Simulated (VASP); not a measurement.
VASP runs on CsSnBr₃ (space group Pm-3m) share one base input (LDA (Ceperley-Alder, Perdew-Zunger), plane waves, VASP's LDA PAW potentials (set 64)) and change the settings named in each case.

**POSCAR**
```
CsSnBr3
1
    5.8816350000     0.0000000000     0.0000000000
    0.0000000000     5.8816350000     0.0000000000
    0.0000000000     0.0000000000     5.8816350000
Cs Sn Br
1 1 3
Direct
  0.0000000000   0.0000000000   0.0000000000
  0.5000000000   0.5000000000   0.5000000000
  0.5000000000   0.0000000000   0.5000000000
  0.0000000000   0.5000000000   0.5000000000
  0.5000000000   0.5000000000   0.0000000000
```

### INCAR
```
# general
SYSTEM  = CsSnBr3
PREC    = Accurate
ENCUT   = 300   # plane-wave cut-off (eV)
LREAL   = .False.   # projection in real space or not
LASPH   = .True.

# electronic loop
EDIFF   = 1E-6
NELM    = 100
ALGO    = Normal   # blocked Davidson
LMAXMIX = 4   # l cut-off of mixed one-centre charges

# smearing
ISMEAR  = 0
SIGMA   = 0.05   # width (eV)

# ions
ISIF    = 2   # forces and stress, cell fixed

# output
LWAVE   = .False.
LCHARG  = .False.
```

KPOINTS:
```
Automatic mesh
0
Gamma
6 6 6
0.5 0.5 0.5
```

POTCAR, in this order: Cs_sv Sn_d Br (LDA.64 set). Program: vasp_std.

| change | E(σ→0) (eV/atom) | pressure (GPa) | −TS (eV) |
|---|---|---|---|
| base run | -3.5448 | -2.38 | 0.0000 |
| EDIFF = 1E-09, ENCUT = 420, KPOINTS 9×9×9 Γ-centred mesh shifted by (0.5, 0.5, 0.5) | -3.5434 | (withheld) | 0.0000 |
| ENCUT = 180, ISMEAR = -1, SIGMA = 0.136, KPOINTS 3×3×3 Γ-centred mesh shifted by (0.5, 0.5, 0.5) | -3.3992 | -11.83 | -0.0170 |
| EDIFF = 1E-03, ENCUT = 240 | -3.5438 | -2.58 | 0.0000 |
| ENCUT = 150, ISMEAR = -1, SIGMA = 0.136, KPOINTS 8×8×8 Γ-centred mesh shifted by (0.5, 0.5, 0.5) | -2.7604 | -41.02 | -0.0015 |
| ENCUT = 150, KPOINTS 4×4×4 Γ-centred mesh shifted by (0.5, 0.5, 0.5) | -2.7201 | -42.03 | 0.0000 |
| AEXX = 0.2, AGGAC = 0.81, AGGAX = 0.72, ALDAC = 0.19, GGA = B3, HFRCUT = -1, ISYM = 3, LHFCALC = .TRUE., PRECFOCK = Fast, KPOINTS 4×4×4 Γ-centred mesh shifted by (0.5, 0.5, 0.5), POTCAR Cs_sv Sn_d Br (PBE.64 set) | -3.6567 | 0.71 | 0.0000 |
| AEXX = 0.25, GGA = PE, HFSCREEN = 0.2, ISYM = 3, LHFCALC = .TRUE., PRECFOCK = Fast, KPOINTS 2×2×2 Γ-centred mesh shifted by (0.5, 0.5, 0.5), POTCAR Cs_sv Sn_d Br (PBE.64 set) | -3.8988 | -1.40 | 0.0000 |

Question: Some entries are withheld; supply them.

Answer: 
- EDIFF = 1E-09, ENCUT = 420, KPOINTS 9×9×9 Γ-centred mesh shifted by (0.5, 0.5, 0.5), pressure (GPa): -2.27

Energies of different potentials or functionals have different zeros.  Unless said otherwise, spin-orbit coupling is left out, though it shifts the bands of the heavy elements here. At 300 eV the pressure can carry a small Pulay error; the large negative pressures at 150 and 180 eV come mostly from the too small basis, not from the material. The hybrid runs also use coarser k-meshes than the base run, so their pressures differ from it by mesh as well as by functional.

Left out are runs that ran out of time, are held back, or changed the cell or the kind of run, fixed moments of cells without a moment, rows past the twelfth, gaps on odd meshes, pressures of charged cells and columns that move by less than the noise.

The structure comes from a computed database's CsSnBr3 entry; how it stands against other phases isn't given here. The cell was not relaxed at this level, its lattice was scaled by up to 2.5 %.
